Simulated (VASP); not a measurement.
# BaMnO3 (Pm-3m) in VASP: notebook

BaMnO3 is run at these levels: PBEsol+U; tasks: single point.

All numbers are computed with VASP 6.6.1; they aren't measurements. Logs are shortened: lines on timing, memory, paths and dates and some standing lists are left out, and cuts for length are marked.

**1. The cell of the first run**

The structure is cubic, space group Pm-3m (No. 221). The conventional cell has a = 4.018 Å, b = 4.018 Å, c = 4.018 Å, α = 90.00°, β = 90.00°, γ = 90.00°. Ba (site symmetry m-3m) has 12 O at 2.84 Å and 8 Mn at 3.48 Å within 3.7 Å. Mn (site symmetry m-3m) has 6 O at 2.01 Å within 2.7 Å. O (site symmetry 4/mmm) has 2 Mn at 2.01 Å within 2.7 Å.

**2. Single point, PBEsol+U**

INCAR

```
ALGO     = Normal         # electronic algorithm
EDIFF    = 1E-6           # SCF threshold, eV
ENCUT    = 600            # plane-wave cutoff, eV
GGA      = PS             # functional
GGA_COMPAT= False        
ISIF     = 2              # what is computed and relaxed
ISMEAR   = 0              # smearing method
LASPH    = True           # aspherical terms in the spheres
LCHARG   = True           # write CHGCAR
LDAU     = True           # DFT+U
LDAUJ    = 0 0 0        
LDAUL    = -1 2 1         # shell
LDAUPRINT= 1            
LDAUTYPE = 2            
LDAUU    = 0 4.45 2.82    # U, eV
LELF     = True           # ELF
LMAXMIX  = 4              # l up to which the mixer works
LREAL    = False          # projectors in reciprocal space
LVHAR    = True         
LWAVE    = False          # write WAVECAR
NBANDS   = 28             # bands
NELM     = 200            # most SCF steps
PREC     = Accurate       # precision mode
SIGMA    = 0.0274         # smearing width, eV
```

KPOINTS

```
k-points
0
Gamma
  5 5 5
```

POSCAR

```
BaMnO3
1.0
    4.0178082100      0.0000000000      0.0000000000
    0.0000000000      4.0178082100      0.0000000000
    0.0000000000      0.0000000000      4.0178082100
Ba Mn O
1 1 3
Direct
    0.5000000000      0.5000000000      0.5000000000
    0.0000000000      0.0000000000      0.0000000000
    0.0000000000      0.5000000000      0.0000000000
    0.5000000000      0.0000000000      0.0000000000
    0.0000000000      0.0000000000      0.5000000000
```

Potentials or basis: VASP PAW PBE potentials, release 64 (Ba_sv, Mn_pv, O).

Started as:

```console
$ cat potpaw_PBE.64/Ba_sv/POTCAR potpaw_PBE.64/Mn_pv/POTCAR potpaw_PBE.64/O/POTCAR > POTCAR
$ mpirun -np 1 vasp_std > vasp.out
```

OUTCAR:

```text
EDIFF = 1E-6
   ENCUT = 600
   GGA = PS
   ISIF = 2
   ISMEAR = 0
   LASPH = True
   LREAL = False
   NELM = 200
   PREC = Accurate

 ion  position               nearest neighbor table
   1  0.500  0.500  0.500-   3 2.84   4 2.84   5 2.84   3 2.84   4 2.84   4 2.84   5 2.84   4 2.84
                             3 2.84   5 2.84   3 2.84   5 2.84   2 3.48   2 3.48   2 3.48   2 3.48
   2  0.000  0.000  0.000-   3 2.01   4 2.01   5 2.01   5 2.01   3 2.01   4 2.01   1 3.48   1 3.48
                             1 3.48   1 3.48   1 3.48   1 3.48   1 3.48   1 3.48
   3  0.000  0.500  0.000-   2 2.01   2 2.01   1 2.84   1 2.84   1 2.84   1 2.84
   4  0.500  0.000  0.000-   2 2.01   2 2.01   1 2.84   1 2.84   1 2.84   1 2.84
   5  0.000  0.000  0.500-   2 2.01   2 2.01   1 2.84   1 2.84   1 2.84   1 2.84

  LATTYP: Found a simple cubic cell.
 ALAT       =     4.0178082100

  Lattice vectors:

 A1 = (   4.0178082100,   0.0000000000,   0.0000000000)
 A2 = (   0.0000000000,   4.0178082100,   0.0000000000)
 A3 = (   0.0000000000,   0.0000000000,   4.0178082100)

Analysis of symmetry for initial positions (statically):
=====================================================================
 Subroutine PRICEL returns:
 Original cell was already a primitive cell.

 Routine SETGRP: Setting up the symmetry group for a
 simple cubic supercell.

 Subroutine GETGRP returns: Found 48 space group operations
 (whereof 48 operations were pure point group operations)
 out of a pool of 48 trial point group operations.

The static configuration has the point symmetry O_h .

Analysis of symmetry for dynamics (positions and initial velocities):
=====================================================================
 Subroutine PRICEL returns:
 Original cell was already a primitive cell.

 Routine SETGRP: Setting up the symmetry group for a
 simple cubic supercell.

 Subroutine GETGRP returns: Found 48 space group operations
 (whereof 48 operations were pure point group operations)
 out of a pool of 48 trial point group operations.

The dynamic configuration has the point symmetry O_h .

 Subroutine INISYM returns: Found 48 space group operations
 (whereof 48 operations are pure point group operations),
 and found     1 'primitive' translations

----------------------------------------------------------------------------------------

                                     Primitive cell

  volume of cell :      64.8586

  direct lattice vectors                    reciprocal lattice vectors
     4.017808210  0.000000000  0.000000000     0.248891920  0.000000000  0.000000000
     0.000000000  4.017808210  0.000000000     0.000000000  0.248891920  0.000000000
     0.000000000  0.000000000  4.017808210     0.000000000  0.000000000  0.248891920

  length of vectors
     4.017808210  4.017808210  4.017808210     0.248891920  0.248891920  0.248891920

  position of ions in fractional coordinates (direct lattice)
     0.500000000  0.500000000  0.500000000
     0.000000000  0.000000000  0.000000000
     0.000000000  0.500000000  0.000000000
     0.500000000  0.000000000  0.000000000
     0.000000000  0.000000000  0.500000000

  ion indices of the primitive-cell ions
   primitive index   ion index
                 1           1
                 2           2
                 3           3
                 4           4
                 5           5

----------------------------------------------------------------------------------------

 KPOINTS: k-points

Automatic generation of k-mesh.
 Grid dimensions read from file:
 generate k-points for:    5    5    5

[... 37 lines left out ...]
   NGXF,Y,Z  is equivalent  to a cutoff of  26.48, 26.48, 26.48 a.u.
 SYSTEM =  unknown system
   PREC   = accura    normal or accurate (medium, high low for compatibility)
   ISTART =      0    job   : 0-new  1-cont  2-samecut
   ICHARG =      2    charge: 1-file 2-atom 10-const
   ISPIN  =      1    spin polarized calculation?
   LNONCOLLINEAR =      F non collinear calculations
   LSORBIT =      F    spin-orbit coupling
   LASPH  =      T    aspherical Exc in radial PAW
   ENCUT  =  600.0 eV  44.10 Ry    6.64 a.u.   8.02  8.02  8.02*2*pi/ulx,y,z
   NELM   =    200;   NELMIN=  2; NELMDL= -5     # of ELM steps
   EDIFF  = 0.1E-05   stopping-criterion for ELM
   LREAL  =      F    real-space projection
   EDIFFG = 0.1E-04   stopping-criterion for IOM
   NSW    =      0    number of steps for IOM
   IBRION =     -1    ionic relax: 0-MD 1-quasi-New 2-CG
   NFREE  =      0    steps in history (QN), initial steepest desc. (CG)
   ISIF   =      2    stress and relaxation
   ISYM   =      2    0-nonsym 1-usesym 2-fastsym
   POTIM  = 0.5000    time-step for ionic-motion
   TEBEG  =    0.0;   TEEND  =   0.0 temperature during run
   PSTRESS=    0.0 pullay stress
   NELECT =      41.0000    total number of electrons
   NUPDOWN=      -1.0000    fix difference up-down
   EMIN   =  10.00;   EMAX   =-10.00  energy-range for DOS
   EFERMI =   0.00;   METHOD = LEGACY
   ISMEAR =     0;   SIGMA  =   0.03  broadening in eV -4-tet -1-fermi 0-gaus
   EFERMI_NEDOS =   21; number of points for ismear=-14 and -15
   IALGO  =     38    algorithm
   IMIX   =      4    mixing-type and parameters
     AMIX     =   0.40;   BMIX     =  1.00
     AMIX_MAG =   1.60;   BMIX_MAG =  1.00
  volume/ion in A,a.u.               =      12.97        87.54
  Fermi-wavevector in a.u.,A,eV,Ry     =   1.405013  2.655089 26.858726  1.974061
  Thomas-Fermi vector in A             =   2.527517
   LORBIT       =      0    0 simple, 1 ext, 2 COOP (PROOUT), +10 PAW based schemes
 LDA+U is selected, type is set to LDAUTYPE =  2
   angular momentum for each species LDAUL =    -1    2    1
   U (eV)           for each species LDAUU =   0.0  4.5  2.8
   J (eV)           for each species LDAUJ =   0.0  0.0  0.0
   GGA     = PS    functional components
   LHFCALC =     F    Hartree Fock is set to
   AEXX    =    0.0000 exact exchange contribution
   IVDW    =     0    specifies the selected vdW correction
   LEPSILON=     F    determine dielectric tensor
   LRPA    =     F    only Hartree local field effects (RPA)
 non-spin polarized calculation
 Gauss-broadening in eV      SIGMA  =   0.03
  energy-cutoff  :      600.00
  volume of cell :       64.86
 maximum number of plane-waves:      2188
   NGX = 17   NGY = 17   NGZ = 17

atom =   2  type =  2  l = 2

 onsite density matrix

spin component  1

  0.6303 -0.0000  0.0000 -0.0000 -0.0000
 -0.0000  0.6303 -0.0000 -0.0000 -0.0000
  0.0000 -0.0000  0.2766 -0.0000  0.0000
 -0.0000 -0.0000 -0.0000  0.6303  0.0000
 -0.0000 -0.0000  0.0000  0.0000  0.2766

spin component  2

  0.6303 -0.0000  0.0000 -0.0000 -0.0000
 -0.0000  0.6303 -0.0000 -0.0000 -0.0000
  0.0000 -0.0000  0.2766 -0.0000  0.0000
 -0.0000 -0.0000 -0.0000  0.6303  0.0000
 -0.0000 -0.0000  0.0000  0.0000  0.2766

 occupancies and eigenvectors

  o =  0.2766  v =  0.0000 -0.0000  0.9971 -0.0000 -0.0758  0.0000  0.0000  0.0000  0.0000  0.0000      0.0000  0.0000  0.0000  0.0000  0.0000  0.0000  0.0000  0.0000  0.0000  0.0000
  o =  0.2766  v =  0.0000  0.0000  0.0000  0.0000  0.0000  0.0000 -0.0000  0.9971 -0.0000 -0.0758      0.0000  0.0000  0.0000  0.0000  0.0000  0.0000  0.0000  0.0000  0.0000  0.0000
  o =  0.2766  v =  0.0000  0.0000  0.0758  0.0000  0.9971  0.0000  0.0000  0.0000  0.0000  0.0000      0.0000  0.0000  0.0000  0.0000  0.0000  0.0000  0.0000  0.0000  0.0000  0.0000
  o =  0.2766  v =  0.0000  0.0000  0.0000  0.0000  0.0000  0.0000  0.0000  0.0758  0.0000  0.9971      0.0000  0.0000  0.0000  0.0000  0.0000  0.0000  0.0000  0.0000  0.0000  0.0000
  o =  0.6303  v =  1.0000  0.0000  0.0000  0.0000  0.0000  0.0000  0.0000  0.0000  0.0000  0.0000      0.0000  0.0000  0.0000  0.0000  0.0000  0.0000  0.0000  0.0000  0.0000  0.0000
  o =  0.6303  v =  0.0000  0.0000  0.0000  0.0000  0.0000  1.0000  0.0000  0.0000  0.0000  0.0000      0.0000  0.0000  0.0000  0.0000  0.0000  0.0000  0.0000  0.0000  0.0000  0.0000
  o =  0.6303  v =  0.0000  0.0000  0.0000  0.0000  0.0000  0.0000  0.8429  0.0000  0.5381 -0.0000      0.0000  0.0000  0.0000  0.0000  0.0000  0.0000  0.0000  0.0000  0.0000  0.0000
  o =  0.6303  v =  0.0000  0.8429  0.0000  0.5381 -0.0000  0.0000  0.0000  0.0000  0.0000  0.0000      0.0000  0.0000  0.0000  0.0000  0.0000  0.0000  0.0000  0.0000  0.0000  0.0000
  o =  0.6303  v =  0.0000  0.0000  0.0000  0.0000  0.0000  0.0000  0.5381 -0.0000 -0.8429  0.0000      0.0000  0.0000  0.0000  0.0000  0.0000  0.0000  0.0000  0.0000  0.0000  0.0000
  o =  0.6303  v =  0.0000  0.5381 -0.0000 -0.8429  0.0000  0.0000  0.0000  0.0000  0.0000  0.0000      0.0000  0.0000  0.0000  0.0000  0.0000  0.0000  0.0000  0.0000  0.0000  0.0000

 number of electron      41.0000016 magnetization

 Free energy of the ion-electron system (eV)
  ---------------------------------------------------
  ext. energy  EPLUGINS =         0.00000000
  ---------------------------------------------------
  free energy    TOTEN  =       -25.91114216 eV

  energy without entropy =      -25.90595608  energy(sigma->0) =      -25.90854912

 E-fermi :   3.4673     XC(G=0): -11.4368

 val. band max:        3.4457318139   @ k =   0.4000   0.2000   0.2000
 cond. band min:       3.4753801246   @ k =   0.4000   0.2000   0.0000
 fundamental gap:      0.0296483108
 Fermi energy:         3.4673108813

 k-point     1 :       0.0000    0.0000    0.0000
  band No.  band energies     occupation
      1     -45.1367      2.00000
      2     -45.1367      2.00000
      3     -45.1367      2.00000
      4     -21.8857      2.00000
      5     -14.0437      2.00000
      6     -13.0175      2.00000
[... 299 lines left out ...]
     27      10.0781      0.00000
     28      12.6725      0.00000

------------------------ aborting loop because EDIFF is reached ----------------------------------------

  FORCE on cell =-STRESS in cart. coord.  units (eV):
  Direction    XX          YY          ZZ          XY          YZ          ZX
  --------------------------------------------------------------------------------------
  -------------------------------------------------------------------------------------
  Total       -6.6845713     -6.6845713     -6.6845713     -0.0000000      0.0000000     -0.0000000
  in kB     -165.1264093   -165.1264093   -165.1264093     -0.0000000      0.0000000     -0.0000000
  external PRESSURE =    -165.1264093 kB  Pullay stress =       0.0000000 kB

 VOLUME and BASIS-vectors are now :
 -----------------------------------------------------------------------------
  energy-cutoff  :      600.00
  volume of cell :       64.86
      direct lattice vectors                 reciprocal lattice vectors
     4.017808210  0.000000000  0.000000000     0.248891920  0.000000000  0.000000000
     0.000000000  4.017808210  0.000000000     0.000000000  0.248891920  0.000000000
     0.000000000  0.000000000  4.017808210     0.000000000  0.000000000  0.248891920

 POSITION                                       TOTAL-FORCE (eV/Angst)
 -----------------------------------------------------------------------------------
      2.00890      2.00890      2.00890         0.000000      0.000000      0.000000
      0.00000      0.00000      0.00000         0.000000      0.000000      0.000000
      0.00000      2.00890      0.00000         0.000000      0.000000      0.000000
      2.00890      0.00000      0.00000         0.000000      0.000000      0.000000
      0.00000      0.00000      2.00890         0.000000      0.000000      0.000000
 -----------------------------------------------------------------------------------
    total drift:                                0.000000      0.000000     -0.000000

  FREE ENERGIE OF THE ION-ELECTRON SYSTEM (eV)
  ---------------------------------------------------
  free  energy   TOTEN  =       -25.9111421580 eV

  energy  without entropy=      -25.9059560771  energy(sigma->0) =      -25.90854912
```

Wall time 26 s (1 thread of Intel Xeon Platinum 8488C (Sapphire Rapids), shared host); peak memory 0.19 GiB.

Results:

| Quantity | Value |
| --- | --- |
| Free energy | -25.9111 eV |
| Pressure | -16.5 GPa |
| Band gap on the k mesh | zero (an odd number of electrons rules out a gap without spin polarisation) |

Levels at points of the mesh, in eV from the Fermi level:
| k point | band 17 | band 18 | band 19 | band 20 | band 21 | band 22 | band 23 | band 24 | band 25 | band 26 |
| --- | --- | --- | --- | --- | --- | --- | --- | --- | --- | --- |
| (0.00, 0.00, 0.00) | -1.51 | -1.51 | -1.51 | -0.84 | -0.84 | -0.84 | 1.05 | 1.05 | 4.47 | 4.47 |

Eigenvalues of the final occupation matrices:
```tsv
site	spin	trace	eigenvalues
site 2 d	1	2.44	0.28 0.28 0.63 0.63 0.63
site 2 d	2	2.44	0.28 0.28 0.63 0.63 0.63
```

Caveat: the cell stands under tension; the PAW data sets were made with another functional, which shifts forces and pressure a little; spin-orbit coupling is left out, which moves the levels of the heavy elements; an odd number of electrons without spin polarisation forces a metal; a magnetic or distorted state may lie lower; the run has no spin polarisation; U without spin polarisation on a metal has little footing. Spin polarisation is off, so any magnetic state and its effect on volume and gap are missing.

**3. Single point, PBEsol+U**

INCAR

```
SYSTEM = BaMnO3
  PREC = Accurate
  ENCUT = 600
  EDIFF = 1E-6
  ISMEAR = 0
  SIGMA = 0.0274
  LREAL = .FALSE.
  LASPH = .TRUE.
  NELM = 200
  ALGO = Normal
  ISIF = 2
  LWAVE = .FALSE.
  LCHARG = .FALSE.
  LMAXMIX = 4
  LDAU = .TRUE.
  LDAUTYPE = 2
  LDAUL = -1 2 1
  LDAUU = 0 4.45 2.82
  LDAUJ = 0 0 0
  LDAUPRINT = 1
  GGA = PS
  NBANDS = 28
  GGA_COMPAT = .FALSE.
```

KPOINTS

```
regular mesh
0
G
  5 5 5
  0 0 0
```

POSCAR is that of step 2.

Potentials or basis: VASP PAW PBE potentials, release 64 (Ba_sv, Mn_pv, O).

Started as:

```console
$ cat potpaw_PBE.64/Ba_sv/POTCAR potpaw_PBE.64/Mn_pv/POTCAR potpaw_PBE.64/O/POTCAR > POTCAR
$ mpirun -np 1 vasp_std > vasp.out
```

It took 21 s on 1 thread of Intel Xeon Platinum 8488C (Sapphire Rapids), shared host; peak memory 0.19 GiB.

It converged, with:

* Free energy: -25.9111 eV
* Pressure: -16.5 GPa
* Band gap on the k mesh: zero (an odd number of electrons rules out a gap without spin polarisation)

Levels at points of the mesh, in eV from the Fermi level:
```tsv
k point	band 19	band 20	band 21	band 22	band 23	band 24
(0.00, 0.00, 0.00)	-1.51	-0.84	-0.84	-0.84	1.05	1.05
```

Eigenvalues of the final occupation matrices:
```csv
site,spin,trace,eigenvalues
site 2 d,1,2.44,0.28 0.28 0.63 0.63 0.63
site 2 d,2,2.44,0.28 0.28 0.63 0.63 0.63
```

Caveat: the cell stands under tension; the PAW data sets were made with another functional, which shifts forces and pressure a little; spin-orbit coupling is left out, which moves the levels of the heavy elements; an odd number of electrons without spin polarisation forces a metal; a magnetic or distorted state may lie lower; the run has no spin polarisation; U without spin polarisation on a metal has little footing. Spin polarisation is off, so any magnetic state and its effect on volume and gap are missing.
